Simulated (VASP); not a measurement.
# BeCd (Pm-3m) in VASP: further runs

Runs on BeCd. Level: PBEsol. Tasks: single point, relaxation of cell and atoms.

Everything below comes from runs of VASP 6.6.1. Logs are shortened: lines on timing, memory, paths and dates and some standing lists are left out, and cuts for length are marked.

**1. The cell of the first run**

Symmetry: Pm-3m, No. 221, cubic system. The conventional cell has a = 3.059 Å, b = 3.059 Å, c = 3.059 Å, α = 90.00°, β = 90.00°, γ = 90.00°. Be (site symmetry m-3m) has 8 Cd at 2.65 Å and 6 Be at 3.06 Å within 3.5 Å. Within 3.5 Å of Cd (site symmetry m-3m) lie 8 Be at 2.65 Å and 6 Cd at 3.06 Å.

**2. Single point, PBEsol**

INCAR

```
PREC     = Accurate       # precision mode
ENCUT    = 520            # plane-wave cutoff, eV
EDIFF    = 1E-7           # SCF threshold, eV
ISMEAR   = 1              # smearing method
SIGMA    = 0.2            # smearing width, eV
LREAL    = False          # projectors in reciprocal space
LASPH    = True           # aspherical terms in the spheres
NELM     = 100            # most SCF steps
ALGO     = Normal         # electronic algorithm
ISIF     = 2              # what is computed and relaxed
LWAVE    = False          # write WAVECAR
LCHARG   = False          # write CHGCAR
GGA      = PS             # functional
NBANDS   = 14             # bands
```

KPOINTS

```
Automatic mesh
0
Gamma
  16 16 16
```

POSCAR

```
BeCd
1.0
    3.0585075744      0.0000000000      0.0000000000
    0.0000000000      3.0585075744      0.0000000000
    0.0000000000      0.0000000000      3.0585075744
Be Cd
1 1
Direct
    0.0000000000      0.0000000000      0.0000000000
    0.5000000000      0.5000000000      0.5000000000
```

Potentials or basis: VASP PAW PBE potentials, release 64 (Be, Cd).

Launch:

```sh
cat potpaw_PBE.64/Be/POTCAR potpaw_PBE.64/Cd/POTCAR > POTCAR
mpirun -np 1 vasp_std > vasp.out
```

OUTCAR:

```text
PREC = Accurate
   ENCUT = 520
   EDIFF = 1E-7
   ISMEAR = 1
   LREAL = False
   LASPH = True
   NELM = 100
   ISIF = 2
   GGA = PS

 ion  position               nearest neighbor table
   1  0.000  0.000  0.000-   2 2.65   2 2.65   2 2.65   2 2.65   2 2.65   2 2.65   2 2.65   2 2.65

   2  0.500  0.500  0.500-   1 2.65   1 2.65   1 2.65   1 2.65   1 2.65   1 2.65   1 2.65   1 2.65

  LATTYP: Found a simple cubic cell.
 ALAT       =     3.0585075744

  Lattice vectors:

 A1 = (   3.0585075744,   0.0000000000,   0.0000000000)
 A2 = (   0.0000000000,   3.0585075744,   0.0000000000)
 A3 = (   0.0000000000,   0.0000000000,   3.0585075744)

Analysis of symmetry for initial positions (statically):
=====================================================================
 Subroutine PRICEL returns:
 Original cell was already a primitive cell.

 Routine SETGRP: Setting up the symmetry group for a
 simple cubic supercell.

 Subroutine GETGRP returns: Found 48 space group operations
 (whereof 48 operations were pure point group operations)
 out of a pool of 48 trial point group operations.

The static configuration has the point symmetry O_h .

Analysis of symmetry for dynamics (positions and initial velocities):
=====================================================================
 Subroutine PRICEL returns:
 Original cell was already a primitive cell.

 Routine SETGRP: Setting up the symmetry group for a
 simple cubic supercell.

 Subroutine GETGRP returns: Found 48 space group operations
 (whereof 48 operations were pure point group operations)
 out of a pool of 48 trial point group operations.

The dynamic configuration has the point symmetry O_h .

 Subroutine INISYM returns: Found 48 space group operations
 (whereof 48 operations are pure point group operations),
 and found     1 'primitive' translations

----------------------------------------------------------------------------------------

                                     Primitive cell

  volume of cell :      28.6107

  direct lattice vectors                    reciprocal lattice vectors
     3.058507574  0.000000000  0.000000000     0.326956849  0.000000000  0.000000000
     0.000000000  3.058507574  0.000000000     0.000000000  0.326956849  0.000000000
     0.000000000  0.000000000  3.058507574     0.000000000  0.000000000  0.326956849

  length of vectors
     3.058507574  3.058507574  3.058507574     0.326956849  0.326956849  0.326956849

  position of ions in fractional coordinates (direct lattice)
     0.000000000  0.000000000  0.000000000
     0.500000000  0.500000000  0.500000000

  ion indices of the primitive-cell ions
   primitive index   ion index
                 1           1
                 2           2

----------------------------------------------------------------------------------------

 KPOINTS: Automatic mesh

Automatic generation of k-mesh.
 Grid dimensions read from file:
 generate k-points for:   16   16   16

 Generating k-lattice:

  Cartesian coordinates                     Fractional coordinates (reciprocal lattice)
     0.020434803  0.000000000  0.000000000     0.062500000  0.000000000  0.000000000
     0.000000000  0.020434803  0.000000000     0.000000000  0.062500000  0.000000000
     0.000000000  0.000000000  0.020434803     0.000000000  0.000000000  0.062500000

  Length of vectors
     0.020434803  0.020434803  0.020434803

  Shift w.r.t. Gamma in fractional coordinates (k-lattice)
     0.000000000  0.000000000  0.000000000

 Subroutine IBZKPT returns following result:
 ===========================================

 Found    165 irreducible k-points:

 Following reciprocal coordinates:
            Coordinates               Weight
  0.000000  0.000000  0.000000      1.000000
  0.062500  0.000000  0.000000      6.000000
  0.125000  0.000000  0.000000      6.000000
  0.187500  0.000000  0.000000      6.000000
  0.250000  0.000000  0.000000      6.000000
  0.312500  0.000000  0.000000      6.000000
[... 16 lines left out ...]
  0.437500  0.125000  0.000000     24.000000
  0.500000  0.125000  0.000000     12.000000
 [... further k-points ...]
   k-points           NKPTS =    165   k-points in BZ     NKDIM =    165   number of bands    NBANDS=     14
   number of dos      NEDOS =    301   number of ions     NIONS =      2
   total plane-waves  NPLWV =  13824
   dimension x,y,z NGX =    24 NGY =   24 NGZ =   24
   dimension x,y,z NGXF=    48 NGYF=   48 NGZF=   48
   ions per type =               1   1
   NGX,Y,Z   is equivalent  to a cutoff of  13.05, 13.05, 13.05 a.u.
   NGXF,Y,Z  is equivalent  to a cutoff of  26.09, 26.09, 26.09 a.u.
 SYSTEM =  unknown system
   PREC   = accura    normal or accurate (medium, high low for compatibility)
   ISTART =      0    job   : 0-new  1-cont  2-samecut
   ICHARG =      2    charge: 1-file 2-atom 10-const
   ISPIN  =      1    spin polarized calculation?
   LNONCOLLINEAR =      F non collinear calculations
   LSORBIT =      F    spin-orbit coupling
   LASPH  =      T    aspherical Exc in radial PAW
   ENCUT  =  520.0 eV  38.22 Ry    6.18 a.u.   5.69  5.69  5.69*2*pi/ulx,y,z
   NELM   =    100;   NELMIN=  2; NELMDL= -5     # of ELM steps
   EDIFF  = 0.1E-06   stopping-criterion for ELM
   LREAL  =      F    real-space projection
   EDIFFG = 0.1E-05   stopping-criterion for IOM
   NSW    =      0    number of steps for IOM
   IBRION =     -1    ionic relax: 0-MD 1-quasi-New 2-CG
   NFREE  =      0    steps in history (QN), initial steepest desc. (CG)
   ISIF   =      2    stress and relaxation
   ISYM   =      2    0-nonsym 1-usesym 2-fastsym
   POTIM  = 0.5000    time-step for ionic-motion
   TEBEG  =    0.0;   TEEND  =   0.0 temperature during run
   PSTRESS=    0.0 pullay stress
   NELECT =      14.0000    total number of electrons
   NUPDOWN=      -1.0000    fix difference up-down
   EMIN   =  10.00;   EMAX   =-10.00  energy-range for DOS
   EFERMI =   0.00;   METHOD = LEGACY
   ISMEAR =     1;   SIGMA  =   0.20  broadening in eV -4-tet -1-fermi 0-gaus
   EFERMI_NEDOS =   21; number of points for ismear=-14 and -15
   IALGO  =     38    algorithm
   IMIX   =      4    mixing-type and parameters
     AMIX     =   0.40;   BMIX     =  1.00
     AMIX_MAG =   1.60;   BMIX_MAG =  1.00
  volume/ion in A,a.u.               =      14.31        96.54
  Fermi-wavevector in a.u.,A,eV,Ry     =   1.290054  2.437849 22.643357  1.664240
  Thomas-Fermi vector in A             =   2.421909
   LORBIT       =      0    0 simple, 1 ext, 2 COOP (PROOUT), +10 PAW based schemes
   GGA     = PS    functional components
   LHFCALC =     F    Hartree Fock is set to
   AEXX    =    0.0000 exact exchange contribution
   IVDW    =     0    specifies the selected vdW correction
   LEPSILON=     F    determine dielectric tensor
   LRPA    =     F    only Hartree local field effects (RPA)
 non-spin polarized calculation
 Methfessel and Paxton  Order N= 1 SIGMA  =   0.20
  energy-cutoff  :      520.00
  volume of cell :       28.61
 maximum number of plane-waves:       804
 NGX is ok and might be reduce to    24
   NGX = 11   NGY = 11   NGZ = 11

 number of electron      13.9999987 magnetization

 Free energy of the ion-electron system (eV)
  ---------------------------------------------------
  ext. energy  EPLUGINS =         0.00000000
  ---------------------------------------------------
  free energy    TOTEN  =        -4.25514297 eV

  energy without entropy =       -4.25415659  energy(sigma->0) =       -4.25481418

 E-fermi :   5.1288     XC(G=0): -11.3027

 val. band max:        5.1271762968   @ k =   0.3750   0.3750   0.3750
 cond. band min:       5.1354106410   @ k =   0.1875   0.1875   0.0625
 fundamental gap:      0.0082343442
 Fermi energy:         5.1288343207

 k-point     1 :       0.0000    0.0000    0.0000
  band No.  band energies     occupation
      1      -5.7290      2.00000
      2      -5.4423      2.00000
      3      -5.4423      2.00000
      4      -4.2890      2.00000
      5      -4.2890      2.00000
      6      -4.2890      2.00000
      7       7.6865     -0.00000
      8       7.6865     -0.00000
      9       7.6865     -0.00000
     10      13.7783      0.00000
     11      13.7783      0.00000
     12      14.3492      0.00000
     13      22.1792      0.00000
     14      22.1792      0.00000

 k-point     2 :       0.0625    0.0000    0.0000
  band No.  band energies     occupation
      1      -5.6690      2.00000
      2      -5.4372      2.00000
      3      -5.4143      2.00000
      4      -4.3077      2.00000
      5      -4.3077      2.00000
      6      -4.2874      2.00000
      7       7.2506     -0.00000
      8       7.7683     -0.00000
      9       7.7683     -0.00000
     10      13.7941      0.00000
     11      14.0664      0.00000
     12      14.5464      0.00000
     13      21.8213      0.00000
     14      21.8213      0.00000

 k-point     3 :       0.1250    0.0000    0.0000
  band No.  band energies     occupation
      1      -5.5348      2.00000
      2      -5.4227      2.00000
      3      -5.2877      2.00000
      4      -4.3602      2.00000
      5      -4.3602      2.00000
      6      -4.2829      2.00000
      7       6.2196     -0.00000
      8       8.0097     -0.00000
      9       8.0097     -0.00000
     10      13.8411      0.00000
     11      14.2227      0.00000
     12      15.5317      0.00000
     13      20.8488      0.00000
     14      20.8488      0.00000
[... 324 lines left out ...]
 k-point    23 :       0.4375    0.1250    0.0000
  band No.  band energies     occupation
      1      -5.2558      2.00000
      2      -5.0206      2.00000
      3      -4.9002      2.00000
      4      -4.7129      2.00000
      5      -4.3063      2.00000
      6      -1.9277      2.00000
      7       0.1624      2.00000
      8       9.3220      0.00000
      9      10.8655      0.00000
     10      11.9912      0.00000
     11      15.2646      0.00000
     12      15.2980      0.00000
     13      16.5572      0.00000
     14      16.9958      0.00000

 k-point    24 :       0.5000    0.1250    0.0000
  band No.  band energies     occupation
      1      -5.2494      2.00000
      2      -5.0011      2.00000
      3      -4.9228      2.00000
      4      -4.7287      2.00000
      5      -4.3043      2.00000
      6      -1.0041      2.00000
      7      -0.8574      2.00000
      8       9.6662      0.00000
      9      11.0910      0.00000
     10      11.5874      0.00000
     11      14.9833      0.00000
     12      15.3420      0.00000
     13      16.6467      0.00000
     14      16.7580      0.00000

 [... further k-points ...]

------------------------ aborting loop because EDIFF is reached ----------------------------------------

  FORCE on cell =-STRESS in cart. coord.  units (eV):
  Direction    XX          YY          ZZ          XY          YZ          ZX
  --------------------------------------------------------------------------------------
  -------------------------------------------------------------------------------------
  Total        0.0783433      0.0783433      0.0783433      0.0000000      0.0000000      0.0000000
  in kB        4.3871623      4.3871623      4.3871623      0.0000000      0.0000000      0.0000000
  external PRESSURE =       4.3871623 kB  Pullay stress =       0.0000000 kB

 VOLUME and BASIS-vectors are now :
 -----------------------------------------------------------------------------
  energy-cutoff  :      520.00
  volume of cell :       28.61
      direct lattice vectors                 reciprocal lattice vectors
     3.058507574  0.000000000  0.000000000     0.326956849  0.000000000  0.000000000
     0.000000000  3.058507574  0.000000000     0.000000000  0.326956849  0.000000000
     0.000000000  0.000000000  3.058507574     0.000000000  0.000000000  0.326956849

 POSITION                                       TOTAL-FORCE (eV/Angst)
 -----------------------------------------------------------------------------------
      0.00000      0.00000      0.00000         0.000000      0.000000      0.000000
      1.52925      1.52925      1.52925         0.000000      0.000000      0.000000
 -----------------------------------------------------------------------------------
    total drift:                                0.000000     -0.000000     -0.000000

  FREE ENERGIE OF THE ION-ELECTRON SYSTEM (eV)
  ---------------------------------------------------
  free  energy   TOTEN  =        -4.2551429746 eV

  energy  without entropy=       -4.2541565933  energy(sigma->0) =       -4.25481418
```

It took 19 s on 1 thread of Intel Xeon 6975P-C (Granite Rapids), shared host; peak memory 0.19 GiB.

Results:

* Free energy: -4.2551 eV
* Pressure: 0.4 GPa
* Band gap on the k mesh: zero (bands 7 and 8 overlap by 3.55 eV)

Levels at points of the mesh, in eV from the Fermi level:
```csv
k point,band 3,band 4,band 5,band 6,band 7,band 8,band 9,band 10,band 11,band 12
"(0.00, 0.00, 0.00)",-10.57,-9.42,-9.42,-9.42,2.56,2.56,2.56,8.65,8.65,9.22
"(0.50, 0.00, 0.00)",-9.88,-9.88,-9.38,-6.47,-6.12,5.93,5.93,9.24,9.44,9.44
"(0.50, 0.50, 0.00)",-9.75,-9.75,-8.99,-3.81,-3.81,-0.99,0.04,6.19,11.31,11.31
"(0.50, 0.50, 0.50)",-10.60,-8.97,-8.97,1.44,1.44,1.44,1.47,1.47,1.47,1.92
```

Caveat: the PAW data sets were made with another functional, which shifts forces and pressure a little.

(Part 1 of 2 ends here.)
